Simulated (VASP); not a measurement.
VASP runs on LaB6 (space group Pm-3m) share one base input (PBE GGA, plane waves, VASP's PBE PAW potentials (set 64)) and change the settings named in each case.

POSCAR:
```
LaB6
1.0
  4.1862460000   0.0000000000   0.0000000000
  0.0000000000   4.1862460000   0.0000000000
  0.0000000000   0.0000000000   4.1862460000
La B
1 6
direct
  0.0000000000   0.0000000000   0.0000000000
  0.8001200000   0.5000000000   0.5000000000
  0.1998800000   0.5000000000   0.5000000000
  0.5000000000   0.8001200000   0.5000000000
  0.5000000000   0.1998800000   0.5000000000
  0.5000000000   0.5000000000   0.8001200000
  0.5000000000   0.5000000000   0.1998800000
```

KPOINTS:
```
Automatic mesh
0
Gamma
7 7 7
0 0 0
```

### INCAR
```
LMAXMIX=6   # l cut-off of mixed one-centre charges
LWAVE=.False.
ISMEAR=0
ALGO=Normal
ISIF=2   # forces and stress, cell fixed
EDIFF=1E-6   # SCF stop (eV)
LCHARG=.False.
SYSTEM=LaB6
SIGMA=0.136
NELM=100
PREC=Accurate
GGA=PE
ENCUT=400
LASPH=.True.   # aspherical one-centre terms
LREAL=.False.
```

POTCAR, in this order: La B (PBE.64 set). Program: vasp_std.

```
change                                                                                                                                                                          E(σ→0) (eV/atom)  pressure (GPa)  largest force (eV/Å)    −TS (eV)
------------------------------------------------------------------------------------------------------------------------------------------------------------------------------  ----------------  --------------  --------------------  ----------
base run                                                                                                                                                                                 -7.0006           -3.77                 0.039     -0.0178
GGA removed, POTCAR La B (LDA.64 set)                                                                                                                                                    -7.7445          -10.65                 0.204     -0.0178
GGA_COMPAT = .FALSE., LNONCOLLINEAR = .TRUE., LSORBIT = .TRUE., MAGMOM = 0.0 0.0 0.0 0.0 0.0 0.0 0.0 0.0 0.0 0.0 0.0 0.0 0.0 0.0 0.0 0.0 0.0 0.0 0.0 0.0 0.0, program vasp_ncl        (withheld)      (withheld)            (withheld)  (withheld)
KPOINTS 5×5×5 Γ-centred mesh                                                                                                                                                          (withheld)      (withheld)            (withheld)  (withheld)
```

Q: Fill in the missing entries.

A: 
- KPOINTS 5×5×5 Γ-centred mesh, E(σ→0) (eV/atom): -7.0001
- KPOINTS 5×5×5 Γ-centred mesh, pressure (GPa): -3.84
- KPOINTS 5×5×5 Γ-centred mesh, largest force (eV/Å): 0.048
- KPOINTS 5×5×5 Γ-centred mesh, −TS (eV): -0.0211
- GGA_COMPAT = .FALSE., LNONCOLLINEAR = .TRUE., LSORBIT = .TRUE., MAGMOM = 0.0 0.0 0.0 0.0 0.0 0.0 0.0 0.0 0.0 0.0 0.0 0.0 0.0 0.0 0.0 0.0 0.0 0.0 0.0 0.0 0.0, program vasp_ncl, E(σ→0) (eV/atom): -7.0415
- GGA_COMPAT = .FALSE., LNONCOLLINEAR = .TRUE., LSORBIT = .TRUE., MAGMOM = 0.0 0.0 0.0 0.0 0.0 0.0 0.0 0.0 0.0 0.0 0.0 0.0 0.0 0.0 0.0 0.0 0.0 0.0 0.0 0.0 0.0, program vasp_ncl, pressure (GPa): -3.79
- GGA_COMPAT = .FALSE., LNONCOLLINEAR = .TRUE., LSORBIT = .TRUE., MAGMOM = 0.0 0.0 0.0 0.0 0.0 0.0 0.0 0.0 0.0 0.0 0.0 0.0 0.0 0.0 0.0 0.0 0.0 0.0 0.0 0.0 0.0, program vasp_ncl, largest force (eV/Å): 0.041
- GGA_COMPAT = .FALSE., LNONCOLLINEAR = .TRUE., LSORBIT = .TRUE., MAGMOM = 0.0 0.0 0.0 0.0 0.0 0.0 0.0 0.0 0.0 0.0 0.0 0.0 0.0 0.0 0.0 0.0 0.0 0.0 0.0 0.0 0.0, program vasp_ncl, −TS (eV): -0.0179

Energies of different potentials or functionals have different zeros. At this cut-off the stress carries a Pulay error, which pulls relaxed volumes low.

The structure comes from a computed database's LaB6 entry; how it stands against other phases isn't given here. The cell was not relaxed at this level, and it may have been scaled. The electron count is odd and the run is not spin-polarised, which forces a metal.
